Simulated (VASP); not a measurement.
## A VASP study of TiPt3 (PBE): structure first, properties next

What structure does TiPt3 take at this level, and what are its properties? The steps: relaxing cell and atoms (PBE), second relaxation, density, ELF and potential (PBE), band structure (PBE), total and projected DOS (PBE), zone-centre phonons (PBE), optical spectrum (PBE), a single point (PBE), changed input and ionic relaxation at fixed cell (PBE), changed input. The start is a cell from a database of measured crystal structures.

Program: VASP 6.6.1. Level of theory: PBE; plane waves and PAW (Ti_sv, Pt). Results are calculated unless marked as measured.

Report form: the programs' logs are mostly left out.

The database entry behind the starting cell is an old determination (1943), so it need not match the best structure at ambient conditions.

**1. Set-up**

Before any relaxation, the start is as follows. Symmetry: Pm-3m, No. 221, cubic system. Conventional cell: a = 3.897 Å, b = 3.897 Å, c = 3.897 Å, α = 90.00°, β = 90.00°, γ = 90.00°. Nearest to Ti lie 12 Pt at 2.76 Å. Nearest to Pt lie 4 Ti at 2.76 Å and 8 Pt at 2.76 Å. Farther neighbours are not listed.

**2. Relaxing cell and atoms (PBE)**

The start need not lie at this functional's minimum. ISIF = 3 frees volume, shape and positions, and EDIFFG sets the threshold on forces and stress at which the search stops. PBE, the usual starting point, adds the gradient of the density.

File INCAR:

```
SYSTEM = TiPt3
PREC = Accurate
ENCUT = 400
EDIFF = 1E-06
NELM = 100
ISMEAR = 1
SIGMA = 0.2
LREAL = .FALSE.
ALGO = Normal
GGA = PE
NBANDS = 27
LASPH = .TRUE.
LORBIT = 11
LWAVE = .FALSE.
LCHARG = .FALSE.
KPAR = 4
IBRION = 2
NSW = 60
ISIF = 3
EDIFFG = -0.01
```

File POSCAR:

```
TiPt3
1.0
    3.8970000000      0.0000000000      0.0000000000
    0.0000000000      3.8970000000      0.0000000000
    0.0000000000      0.0000000000      3.8970000000
Ti Pt
1 3
Direct
    0.0000000000      0.0000000000      0.0000000000
    0.0000000000      0.5000000000      0.5000000000
    0.5000000000      0.0000000000      0.5000000000
    0.5000000000      0.5000000000      0.0000000000
```

File KPOINTS:

```
Automatic mesh
0
Gamma
6 6 6
0 0 0
```

The projector-augmented-wave data sets are Ti_sv and Pt (PBE family, release 64).

Started as:

```console
$ mpirun -np 4 vasp_std
```

It took 41 s on 4 MPI ranks of Intel Xeon Platinum 8375C at 2.90GHz (Ice Lake), shared host; peak memory 0.65 GiB.

The k-mesh is coarse for a metal. The run keeps the 48 symmetry operations of its start, so it cannot find a distortion of lower symmetry.

Relaxation path:

| step | energy less that of the first step (eV) | largest force (eV/Å) | pressure (GPa) | volume (Å³) |
| --- | --- | --- | --- | --- |
| 1 | 0.0000 | 0.0000 | 9.55 | 59.18 |
| 2 | 0.2660 | 0.0000 | -16.93 | 67.06 |
| 3 | -0.0628 | 0.0000 | -0.28 | 61.45 |
| 4 | -0.0629 | 0.0000 | -0.04 | 61.38 |

| conventional cell, symmetrised | before | after | change |
| --- | --- | --- | --- |
| a (Å) | 3.897 | 3.945 | +1.2 % |
| b (Å) | 3.897 | 3.945 | +1.2 % |
| c (Å) | 3.897 | 3.945 | +1.2 % |
| volume (Å³/atom) | 14.80 | 15.35 | +3.7 % |

The relaxed structure:

```cif
data_structure
_symmetry_space_group_name_H-M 'P 1'
_symmetry_Int_Tables_number 1
_cell_length_a 3.9447
_cell_length_b 3.9447
_cell_length_c 3.9447
_cell_angle_alpha 90.000
_cell_angle_beta 90.000
_cell_angle_gamma 90.000
_cell_volume 61.38
loop_
_atom_site_label
_atom_site_type_symbol
_atom_site_fract_x
_atom_site_fract_y
_atom_site_fract_z
_atom_site_occupancy
Ti1 Ti 0.00000 0.00000 0.00000 1
Pt2 Pt 0.00000 0.50000 0.50000 1
Pt3 Pt 0.50000 0.00000 0.50000 1
Pt4 Pt 0.50000 0.50000 0.00000 1
```

Numbers from this step:

- electrons: 42
- bands: 27
- irreducible k-points: 20
- symmetry operations: 48
- free energy (TOTEN): -29.53 eV
- energy at zero smearing: -29.53 eV
- Fermi energy: 11.27 eV
- pressure: -0.03862 GPa
- metallic: yes
- SCF cycles over all ionic steps: 48

It ends with forces that vanish by symmetry and a pressure of -0.04 GPa. The volume lies +3.7 % from that of the database's start.

**3. Second relaxation**

A relaxation keeps the plane waves of the cell it began with, so it is repeated from the new cell, on a basis made for it.

INCAR is that of step 2.

File POSCAR:

```
TiPt3
1.0
    3.9446702305      0.0000000000      0.0000000000
    0.0000000000      3.9446702305      0.0000000000
    0.0000000000      0.0000000000      3.9446702305
Ti Pt
1 3
Direct
    0.0000000000      0.0000000000      0.0000000000
    0.0000000000      0.5000000000      0.5000000000
    0.5000000000      0.0000000000      0.5000000000
    0.5000000000      0.5000000000      0.0000000000
```

KPOINTS is that of step 2.

Started as:

```console
$ mpirun -np 4 vasp_std
```

Run time: 15 s. Hardware: 4 MPI ranks; peak memory 0.62 GiB.

Little changed from the start: no atom moved by 0.005 Å and no cell edge by 0.1 %.

This step gave:

```
energy at zero smearing         : -29.54 eV
pressure                        : 0.06537 GPa
SCF cycles over all ionic steps : 16
```

It ends with forces that vanish by symmetry and a pressure of 0.07 GPa. The volume moved by under 0.01 %: the run met its threshold at the first step.

**4. Density, ELF and potential (PBE)**

The relaxed cell gets a fresh self-consistent run, on a basis set for its own volume, to fix the density and to check the remaining stress.

INCAR: that of step 3 with these lines changed.

```diff
@@ -14,7 +14,5 @@
 LWAVE = .FALSE.
-LCHARG = .FALSE.
-KPAR = 4
-IBRION = 2
-NSW = 60
-ISIF = 3
-EDIFFG = -0.01
+LCHARG = .TRUE.
+ISIF = 2
+LELF = .TRUE.
+LVHAR = .TRUE.
```

POSCAR is that of step 3.

KPOINTS is that of step 3.

Started as:

```console
$ mpirun -np 4 vasp_std
```

Run time: 15 s. Hardware: 4 MPI ranks; peak memory 0.45 GiB; 56 s of CPU time.

Numbers from this step:

```yaml
scf_cycles: 16
bands: 28
pressure: 0.06385 GPa
```

Valence electrons inside each PAW sphere by angular momentum. Sphere charges, by row:

| atom | s (e) | p (e) | d (e) | tot (e) |
| --- | --- | --- | --- | --- |
| Ti1 | 2.205 | 6.149 | 1.761 | 10.12 |
| Pt2 | 0.683 | 0.64 | 8.043 | 9.366 |
| Pt3 | 0.683 | 0.64 | 8.043 | 9.366 |
| Pt4 | 0.683 | 0.64 | 8.043 | 9.366 |

ELF in the ac plane at fractional y = 0.000, with atoms of Ti and Pt within 0.2 Å of it. It is the smooth field of the valence electrons, not physical close to the nuclei.

Values, 13 rows by 14 columns, each cell a mean:
```
0.91 0.80 0.43 0.15 0.10 0.19 0.22 0.22 0.22 0.16 0.09 0.21 0.57 0.85
0.61 0.49 0.27 0.13 0.18 0.27 0.28 0.27 0.28 0.25 0.15 0.16 0.34 0.53
0.17 0.16 0.14 0.21 0.32 0.35 0.35 0.34 0.35 0.35 0.30 0.18 0.14 0.16
0.08 0.11 0.21 0.33 0.39 0.38 0.33 0.30 0.34 0.39 0.38 0.30 0.17 0.10
0.16 0.20 0.29 0.36 0.38 0.24 0.11 0.07 0.13 0.29 0.38 0.34 0.27 0.19
0.20 0.23 0.29 0.35 0.32 0.10 0.01 0.02 0.02 0.17 0.35 0.33 0.27 0.22
0.20 0.23 0.28 0.35 0.30 0.08 0.01 0.07 0.01 0.15 0.34 0.33 0.27 0.22
0.18 0.22 0.29 0.36 0.35 0.18 0.06 0.03 0.07 0.25 0.37 0.34 0.27 0.21
0.10 0.14 0.25 0.35 0.39 0.35 0.25 0.22 0.27 0.37 0.39 0.33 0.21 0.12
0.12 0.12 0.15 0.25 0.35 0.37 0.36 0.35 0.36 0.37 0.33 0.21 0.13 0.12
0.41 0.33 0.20 0.15 0.24 0.31 0.30 0.29 0.30 0.30 0.21 0.15 0.24 0.36
0.86 0.73 0.39 0.14 0.12 0.21 0.24 0.24 0.24 0.18 0.10 0.19 0.51 0.78
0.97 0.89 0.50 0.16 0.08 0.16 0.20 0.21 0.20 0.13 0.08 0.23 0.65 0.92
```
Columns run along a (3.9 Å), rows up along c (3.9 Å). Atoms in or near the plane, at fractional coordinates: Ti at (0.00, 0.00), Pt at (0.50, 0.50).

Electrostatic potential energy in the ac plane at fractional y = 0.000, with atoms of Ti and Pt within 0.2 Å of it. With pseudopotentials it is smooth inside the atoms' cores, unlike the true potential.

Ten even steps from '_' (-68 eV) to '@' (2 eV), each cell a mean:
```
__..--##@@@@@@@@@@@@%%**::__
::--++%%@@@@@@@@@@@@@@##==::
**##%%@@@@@@%%%%%%@@@@@@%%**
@@@@@@@@%%##++++**##@@@@@@@@
@@@@@@@@##--....::==##@@@@@@
@@@@@@%%++..______::**@@@@@@
@@@@@@%%++..______::**@@@@@@
@@@@@@%%**--..__..==##@@@@@@
@@@@@@@@%%++==--==**%%@@@@@@
##%%%%@@@@%%%%##%%@@@@@@%%##
--==##%%@@@@@@@@@@@@@@%%**==
__..==##@@@@@@@@@@@@%%**--..
____--**@@@@@@@@@@@@%%++::__
```
Columns run along a (3.9 Å; values clipped at the 3rd and 97th percentile), rows up along c (3.9 Å). Atoms in or near the plane, at fractional coordinates: Ti at (0.00, 0.00), Pt at (0.50, 0.50).

Valence density in the ac plane at fractional y = 0.000, with atoms of Ti and Pt within 0.2 Å of it. It is the smooth field of the valence electrons, not physical close to the nuclei.

Values in e/Å³, 13 rows by 14 columns, each cell a mean:
```
10  7  2  1  0  0  0  0  0  0  0  1  4  8
 4  3  1  0  0  0  0  0  0  0  0  0  2  3
 1  1  0  0  0  0  0  1  0  0  0  0  0  1
 0  0  0  0  0  1  1  1  1  1  0  0  0  0
 0  0  0  0  1  2  2  2  2  1  1  0  0  0
 0  0  0  1  1  2  3  3  3  2  1  0  0  0
 0  0  0  1  1  2  3  3  3  2  1  0  0  0
 0  0  0  0  1  2  2  3  2  2  1  0  0  0
 0  0  0  0  1  1  1  2  1  1  1  0  0  0
 0  0  0  0  0  0  1  1  1  0  0  0  0  0
 2  2  1  0  0  0  0  0  0  0  0  0  1  2
 8  6  2  0  0  0  0  0  0  0  0  1  3  7
13  9  3  1  0  0  0  0  0  0  0  1  5 10
```
Columns run along a (3.9 Å), rows up along c (3.9 Å). Atoms in or near the plane, at fractional coordinates: Ti at (0.00, 0.00), Pt at (0.50, 0.50).

In this run the pressure is 0.06 GPa, small enough to go on.

**5. Band structure (PBE)**

The mesh alone shows little of the dispersion and can miss band extrema, so KPOINTS_OPT adds a path through the symmetry points after the self-consistent cycle.

File INCAR:

```
SYSTEM = TiPt3
PREC = Accurate
ENCUT = 400
EDIFF = 1E-06
NELM = 100
ISMEAR = 1
SIGMA = 0.2
LREAL = .FALSE.
ALGO = Normal
GGA = PE
NBANDS = 35
LASPH = .TRUE.
LORBIT = 11
LWAVE = .FALSE.
LCHARG = .FALSE.
KPAR = 4
```

POSCAR is that of step 4.

KPOINTS is that of step 4.

File KPOINTS_OPT:

```
Line mode
16
Line-mode
Reciprocal
  0.00000000   0.00000000   0.00000000 GAMMA
  0.00000000   0.50000000   0.00000000 X

  0.00000000   0.50000000   0.00000000 X
  0.50000000   0.50000000   0.00000000 M

  0.50000000   0.50000000   0.00000000 M
  0.00000000   0.00000000   0.00000000 GAMMA

  0.00000000   0.00000000   0.00000000 GAMMA
  0.50000000   0.50000000   0.50000000 R

  0.50000000   0.50000000   0.50000000 R
  0.00000000   0.50000000   0.00000000 X

  0.50000000   0.50000000   0.00000000 M
  0.50000000   0.50000000   0.50000000 R
```

Started as:

```console
$ mpirun -np 4 vasp_std
```

Wall time 39 s (4 MPI ranks); peak memory 0.75 GiB.

Spin-orbit coupling is off here; with elements this heavy it splits and shifts levels by tenths of an eV or more.

Numbers from this step:

* SCF cycles: 15
* bands: 35
* pressure: 0.05913 GPa

The electronic bands at the labelled points (eV, zero at the Fermi level; # counts the bands kept):

| point | #14 | #15 | #16 | #17 | #18 | #19 | #20 | #21 |
| --- | --- | --- | --- | --- | --- | --- | --- | --- |
| Γ | -0.04 | -0.04 | -0.04 | 1.24 | 1.24 | 1.56 | 1.56 | 1.56 |
| 0.53 of the way | -1.65 | -1.46 | -1.30 | -0.04 | 0.45 | 0.45 | 0.88 | 0.91 |
| X | -2.60 | -2.54 | -1.38 | -0.26 | -0.26 | -0.03 | 0.39 | 0.66 |
| 0.53 of the way | -2.47 | -2.29 | -1.85 | -1.41 | 0.14 | 0.39 | 0.60 | 0.87 |
| M | -3.02 | -2.37 | -2.26 | -2.20 | 0.14 | 0.14 | 0.29 | 1.36 |
| 0.47 of the way | -2.45 | -1.79 | -1.16 | -0.97 | 0.38 | 0.57 | 0.61 | 1.00 |
| Γ | -0.04 | -0.04 | -0.04 | 1.24 | 1.24 | 1.56 | 1.56 | 1.56 |
| 0.47 of the way | -2.21 | -2.21 | -1.38 | -0.36 | 0.22 | 0.22 | 1.06 | 1.06 |
| R | -0.67 | -0.67 | -0.67 | -0.51 | -0.51 | -0.51 | 1.06 | 1.06 |
| 0.47 of the way | -2.69 | -2.61 | -1.73 | -0.73 | 0.36 | 0.54 | 0.58 | 0.77 |
| X | -2.60 | -2.54 | -1.38 | -0.26 | -0.26 | -0.03 | 0.39 | 0.66 |
| jump to M | -3.02 | -2.37 | -2.26 | -2.20 | 0.14 | 0.14 | 0.29 | 1.36 |
| 0.53 of the way | -2.50 | -2.50 | -1.74 | -1.09 | 0.54 | 0.54 | 0.94 | 1.06 |
| R | -0.67 | -0.67 | -0.67 | -0.51 | -0.51 | -0.51 | 1.06 | 1.06 |

Of the projections kept (Ti, Pt), the largest for each band there; the rest of the weight can lie on other orbitals:

| point | #14 | #15 | #16 | #17 | #18 | #19 | #20 | #21 |
| --- | --- | --- | --- | --- | --- | --- | --- | --- |
| Γ | Pt 1.00 | Pt 1.00 | Pt 1.00 | Ti 0.69 | Ti 0.69 | Pt 0.87 | Pt 0.87 | Pt 0.87 |
| X | Pt 0.99 | Pt 1.00 | Pt 1.00 | Ti 0.77 | Ti 0.77 | Pt 1.00 | Ti 0.94 | Ti 0.71 |
| M | Pt 1.00 | Ti 0.56 | Pt 1.00 | Pt 1.00 | Ti 0.81 | Ti 0.81 | Ti 0.98 | Pt 0.98 |
| Γ | Pt 1.00 | Pt 1.00 | Pt 1.00 | Ti 0.69 | Ti 0.69 | Pt 0.87 | Pt 0.87 | Pt 0.87 |
| R | Pt 0.81 | Pt 0.81 | Pt 0.81 | Pt 1.00 | Pt 1.00 | Pt 1.00 | Ti 0.54 | Ti 0.54 |
| X | Pt 0.99 | Pt 1.00 | Pt 1.00 | Ti 0.77 | Ti 0.77 | Pt 1.00 | Ti 0.94 | Ti 0.71 |

There is no gap at this level.

**6. Total and projected DOS (PBE)**

A density of states needs more k-points than a total energy; ISMEAR = -5 takes tetrahedra, and LORBIT projects the states on the PAW spheres. The mesh is finer than in the run before.

INCAR: that of step 5 with these lines changed.

```diff
@@ -5,3 +5,3 @@
 NELM = 100
-ISMEAR = 1
+ISMEAR = -5
 SIGMA = 0.2
@@ -16 +16,2 @@
 KPAR = 4
+NEDOS = 2001
```

POSCAR is that of step 5.

File KPOINTS:

```
Automatic mesh
0
Gamma
8 8 8
0 0 0
```

Started as:

```console
$ mpirun -np 4 vasp_std
```

It took 23 s on 4 MPI ranks; peak memory 0.72 GiB.

With tetrahedra the forces and stress of a metal are not exact derivatives of the energy.

This step gave:

```
SCF cycles             : 16
irreducible k-points   : 35
free energy (TOTEN)    : -29.55 eV
pressure               : 0.2032 GPa
DOS at the Fermi level : 1.042 states/eV/cell
```

The density of states has structure finer than the step of the table below, so its rows give means over 1 eV, whole bins alone (the curve runs from -12.0 to 1.34 eV). Peaks (eV: height): total -3.4: 8.69, -2.4: 8.65, 0.4: 13.3, 0.9: 9.02; Pt d -5.7: 4.97, -4.4: 6.06, -3.4: 6.94, -2.4: 6.94; Ti d 0.4: 7.87, 0.9: 4.34; Pt p -4.0: 0.447, -2.5: 0.436, -1.7: 0.691, 0.4: 0.539; Pt s -7.1: 0.681, -6.3: 0.923, -4.0: 0.176, 0.9: 0.316.

States under -12.0 eV and over 1.3 eV are left out. Density of states against energy, zero at the Fermi level; means over each step; values in states/eV/cell:

| energy (eV) | total | Pt d | Ti d | Pt p | Pt s | Ti s |
| --- | --- | --- | --- | --- | --- | --- |
| -11 | 0 | 0 | 0 | 0 | 0 | 0 |
| -10 | 0.0344 | 3.5e-4 | 0 | 5.7e-4 | 0.0222 | 0.00186 |
| -9 | 0.293 | 0.00929 | 2.8e-4 | 0.0130 | 0.177 | 0.0134 |
| -8 | 0.707 | 0.0830 | 0.00372 | 0.0485 | 0.374 | 0.0183 |
| -7 | 1.72 | 0.758 | 0.0514 | 0.0782 | 0.497 | 0.0239 |
| -6 | 6.27 | 4.31 | 0.216 | 0.247 | 0.509 | 0.0907 |
| -5 | 4.66 | 3.59 | 0.135 | 0.264 | 0.0741 | 0.0162 |
| -4 | 5.76 | 4.39 | 0.233 | 0.352 | 0.139 | 0.00890 |
| -3 | 6.61 | 5.19 | 0.460 | 0.291 | 0.116 | 0.00632 |
| -2 | 4.95 | 3.58 | 0.414 | 0.407 | 0.0747 | 0.0211 |
| -1 | 2.47 | 1.87 | 0.197 | 0.183 | 0.0268 | 0.0109 |
| 0 | 4.04 | 1.25 | 2.20 | 0.175 | 0.0278 | 0.00399 |

The finer mesh and the other smearing move the Fermi level by -0.00 eV from the 6×6×6 run, a small shift, which tests the Fermi level alone. Of the states within 0.3 eV of the Fermi level, the largest shares in the PAW spheres are Ti d 56 % and Pt d 29 %. The rest lies in smaller channels or between the spheres.

**7. Zone-centre phonons (PBE)**

Zone-centre modes test whether the atoms sit at a minimum within this cell. IBRION = 8 takes the force constants from linear response, which needs tightly converged orbitals.

File INCAR:

```
SYSTEM = TiPt3
PREC = Accurate
ENCUT = 400
EDIFF = 1E-08
NELM = 100
ISMEAR = 1
SIGMA = 0.2
LREAL = .FALSE.
ALGO = Normal
GGA = PE
NBANDS = 27
LASPH = .TRUE.
LORBIT = 11
LWAVE = .FALSE.
LCHARG = .FALSE.
KPAR = 4
IBRION = 8
ISIF = 2
```

POSCAR is that of step 6.

File KPOINTS:

```
Automatic mesh
0
Gamma
10 10 10
0 0 0
```

Started as:

```console
$ mpirun -np 4 vasp_std
```

Elapsed: 5.4 min, on 4 MPI ranks; peak memory 2.3 GiB.

Energies printed during the response cycles are not total energies of the cell.

This step gave:

```yaml
bands: 27
irreducible_k_points: 56
pressure_of_the_cell: 0.1066 GPa
largest_force_of_the_cell: 0 eV/Å
fermi_energy: 11.26 eV
```

[end of part 1 of 2]

[Lines on the potential files, build, host, timing and source positions are cut from VASP's logs without a mark.]

[Logs are printed without paths, hosts, clocks, repeated set-up lines and the standing remarks that a program may print on its own settings, such as how far it seeks lower states.]

[Hosts, paths, dates, database ids (printed as entryN), source tags and the programs' standing remarks are cut or masked in the printed files.]

[A measured line is paired with the nearest computed mode of its activity, which favours agreement.]

[In band tables of VASP the shares of atoms and orbitals are scaled to a sum of 1 inside the atoms' spheres.]
